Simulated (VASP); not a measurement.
These are PBEsol GGA, VASP's PBE PAW potentials (set 64) (plane waves; VASP 6.6.1) values and carry that method's errors.

Gaps are without spin-orbit coupling.

Problem. Order these relaxed crystals by band gap, smallest first: ZnCdS2, P-4m2 (115); PtS2, P-3m1 (164); SiO2, P3_221 (154); KMgH3, Pm-3m (221).

Solution. PtS2, P-3m1 (164) (0.32 eV), ZnCdS2, P-4m2 (115) (1.38 eV), KMgH3, Pm-3m (221) (2.39 eV), SiO2, P3_221 (154) (5.71 eV)
